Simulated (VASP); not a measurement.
Output of a VASP run:

### OSZICAR
```
       N       E                     dE             d eps       ncg     rms          rms(c)
DAV:   1     0.163906102061E+03    0.16391E+03   -0.15809E+04  2096   0.123E+03
DAV:   2    -0.443925261787E+02   -0.20830E+03   -0.20174E+03  2792   0.311E+02
DAV:   3    -0.521010956375E+02   -0.77086E+01   -0.76902E+01  2496   0.669E+01
DAV:   4    -0.521772082389E+02   -0.76113E-01   -0.76002E-01  2480   0.722E+00
DAV:   5    -0.521784734761E+02   -0.12652E-02   -0.12650E-02  2432   0.933E-01    0.255E+01
DAV:   6    -0.477852152895E+02    0.43933E+01   -0.15074E+01  2328   0.278E+01    0.130E+01
DAV:   7    -0.477064493526E+02    0.78766E-01   -0.69883E-01  2468   0.567E+00    0.397E+00
DAV:   8    -0.476860312852E+02    0.20418E-01   -0.38297E-02  2428   0.170E+00    0.115E+00
DAV:   9    -0.476865199115E+02   -0.48863E-03   -0.97267E-03  2432   0.842E-01    0.230E-01
DAV:  10    -0.476868418394E+02   -0.32193E-03   -0.44974E-04  2472   0.161E-01    0.102E-01
DAV:  11    -0.476869206637E+02   -0.78824E-04   -0.88529E-05  2480   0.768E-02    0.282E-02
DAV:  12    -0.476869245472E+02   -0.38835E-05   -0.57688E-06  2356   0.179E-02    0.662E-03
DAV:  13    -0.476869268459E+02   -0.22987E-05   -0.23582E-06  2000   0.120E-02    0.628E-03
DAV:  14    -0.476869268941E+02   -0.48186E-07   -0.12052E-07  1340   0.277E-03
   1 F= -.47686927E+02 E0= -.47686927E+02  d E =-.633875E-45
```

OUTCAR:
```
------------------------ aborting loop because EDIFF is reached ----------------------------------------
  FORCE on cell =-STRESS in cart. coord.  units (eV):
  Direction    XX          YY          ZZ          XY          YZ          ZX
  --------------------------------------------------------------------------------------
  Total        4.5433529      4.5433529      4.2481658      0.0000001      0.0000000      0.0000000
  in kB      122.9430950    122.9430950    114.9553346      0.0000030      0.0000000      0.0000000
  external PRESSURE =     120.2805082 kB  Pullay stress =       0.0000000 kB
  volume of cell :       59.21
      direct lattice vectors                 reciprocal lattice vectors
    -2.130002000  2.130002000  3.262593000     0.000000000  0.234741564  0.153252336
     2.130002000 -2.130002000  3.262593000     0.234741564  0.000000000  0.153252336
     2.130002000  2.130002000 -3.262593000     0.234741564  0.234741564  0.000000000
 POSITION                                       TOTAL-FORCE (eV/Angst)
 -----------------------------------------------------------------------------------
      2.13000      0.00000      1.63130        -0.000000      0.000000      0.000000
      0.00000      0.00000      0.00000         0.000000      0.000000      0.000000
      1.09968      0.59069      0.82661         0.785193      1.097417      0.548186
      0.59069      3.16033     -0.82661         1.097417     -0.785193     -0.548186
      1.03032      1.53931      4.08920        -0.785193     -1.097417      0.548186
      1.53931     -1.03032      2.43598        -1.097417      0.785193     -0.548186
 -----------------------------------------------------------------------------------
    total drift:                                0.000000     -0.000002     -0.000002
  FREE ENERGIE OF THE ION-ELECTRON SYSTEM (eV)
  ---------------------------------------------------
  free  energy   TOTEN  =       -47.6869268941 eV

  energy  without entropy=      -47.6869268941  energy(sigma->0) =      -47.68692689
```
(Selected blocks of OUTCAR.)

**POSCAR**
```
BPO4
1
   -2.1300020000     2.1300020000     3.2625930000
    2.1300020000    -2.1300020000     3.2625930000
    2.1300020000     2.1300020000    -3.2625930000
B P O
1 1 4
Direct
  0.2500000000   0.7500000000   0.5000000000
  0.0000000000   0.0000000000   0.0000000000
  0.2653400000   0.3848200000   0.3968000000
  0.6151800000   0.0119800000   0.8805200000
  0.9880200000   0.8685400000   0.6032000000
  0.1314600000   0.7346600000   0.1194800000
```

Write an INCAR and KPOINTS that could have produced this output.

This is not unique; one that fits is the input of the run itself, PBEsol GGA, plane waves, VASP's PBE PAW potentials (set 64).

File KPOINTS:
```
Automatic mesh
0
Gamma
7 7 7
0 0 0
```

INCAR:
```
! general
SYSTEM = BPO4
PREC   = Accurate
ENCUT  = 400
LREAL  = .FALSE.
LASPH  = .TRUE.

! electronic loop
EDIFF  = 1E-6
NELM   = 100
ALGO   = Normal

! smearing
ISMEAR = 0
SIGMA  = 0.01

! functional
GGA    = PS

! ions
ISIF   = 2

! output
LWAVE  = .FALSE.
LCHARG = .FALSE.
```

POTCAR, in this order: B P O (PBE.64 set). Program: vasp_std.

At this cut-off the stress carries a Pulay error, which pulls relaxed volumes low.

The structure comes from a computed database's BPO4 entry (I-4); how it stands against other phases isn't given here. The cell was not relaxed at this level. The run is one of a series of settings (KPOINTS 7×7×7 Γ-centred mesh against the base run), some of them coarse on purpose.
